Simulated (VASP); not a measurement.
Input for VASP

**KPOINTS**
```
Automatic mesh
0
Gamma
6 6 6
0 0 0
```

INCAR:
```
SYSTEM = CdS
PREC = Accurate
ENCUT = 400
EDIFF = 1E-6
NELM = 100
ALGO = Normal
LREAL = .FALSE.
LASPH = .TRUE.
ISMEAR = 0
SIGMA = 0.05
LMAXMIX = 4
LWAVE = .FALSE.
LCHARG = .FALSE.
ISIF = 2
METAGGA = R2SCAN
LEPSILON = .TRUE.
```

POSCAR:
```
CdS
1
    0.0000000000     2.9100000000     2.9100000000
    2.9100000000     0.0000000000     2.9100000000
    2.9100000000     2.9100000000     0.0000000000
Cd S
1 1
Direct
  0.0000000000   0.0000000000   0.0000000000
  0.2500000000   0.2500000000   0.2500000000
```

POTCAR, in this order: Cd S (PBE.64 set). Program: vasp_std.

Question: VASP stops with an error on this input. What is wrong with it, and how is it fixed?

Answer: The cause: LEPSILON was set with a meta-GGA. VASP stops with an error: You have switched on METAGGA and linear-response routines. This combination is currently not supported. If you have selected LEPSILON=.TRUE., you can try using LCALCEPS=.TRUE. instead. In all other cases, VASP will stop. SOOO sorry... ----> I REFUSE TO CONTINUE WITH THIS SICK JOB ... BYE!!! <---- To mend it, use a GGA with LEPSILON, or finite fields (LCALCEPS) with the meta-GGA. The plain static run on this cell (PBE GGA, plane waves, VASP's PBE PAW potentials (set 64)) converges, and its OSZICAR ends with
```
   1 F= -.61090053E+01 E0= -.61090053E+01  d E =-.201083E-12
```

The compound is CdS in the zinc blende structure, a metastable form; wurtzite is the usual one. The cell was not relaxed at this level.
